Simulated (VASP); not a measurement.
OSZICAR of a VASP run on Li2S (antifluorite):

File OSZICAR:
```
       N       E                     dE             d eps       ncg     rms          rms(c)
DAV:   1     0.486021881034E+02    0.48602E+02   -0.64616E+03   580   0.138E+03
DAV:   2    -0.551159182547E+01   -0.54114E+02   -0.51933E+02   714   0.230E+02
DAV:   3    -0.109755262075E+02   -0.54639E+01   -0.54406E+01   976   0.618E+01
DAV:   4    -0.112972666623E+02   -0.32174E+00   -0.32109E+00   808   0.143E+01
DAV:   5    -0.113033177182E+02   -0.60511E-02   -0.60503E-02   872   0.202E+00    0.504E+00
DAV:   6    -0.110124818223E+02    0.29084E+00   -0.53930E-01   628   0.369E+00    0.398E+00
DAV:   7    -0.109905507328E+02    0.21931E-01   -0.23407E-01   830   0.259E+00    0.242E+00
DAV:   8    -0.109985691200E+02   -0.80184E-02   -0.29850E-02   672   0.141E+00    0.806E-01
DAV:   9    -0.109980114102E+02    0.55771E-03   -0.18530E-03   700   0.304E-01    0.147E-01
DAV:  10    -0.109982254540E+02   -0.21404E-03   -0.39032E-04   660   0.168E-01    0.648E-02
DAV:  11    -0.109982252467E+02    0.20733E-06   -0.18150E-05   894   0.409E-02    0.215E-02
DAV:  12    -0.109982272089E+02   -0.19622E-05   -0.37391E-06   640   0.141E-02    0.891E-03
DAV:  13    -0.109982270136E+02    0.19524E-06   -0.19474E-07   374   0.453E-03
   1 F= -.49624417E+01 E0= -.49624417E+01  d E =-.496244E+01
```

Task: Which electronic solver shows in the log?

Result: It is blocked Davidson (ALGO = Normal, or the opening steps of other solvers). The INCAR had ALGO = Normal.

Task: Can the final energy be trusted as converged?

Result: Self-consistency was reached. It stopped with EDIFF = 1E-6, NELM = 100, NSW = 40 and EDIFFG = -0.02 after 1 ionic step (PBE GGA, plane waves, VASP's PBE PAW potentials (set 64)).

The compound is Li2S in the antifluorite structure. It was relaxed under an external pressure of 30 GPa, which this run keeps (PSTRESS = 300). F in the last line is therefore the enthalpy E + pV (-4.962 eV), while the energy itself is that of the last DAV line (-10.998 eV).
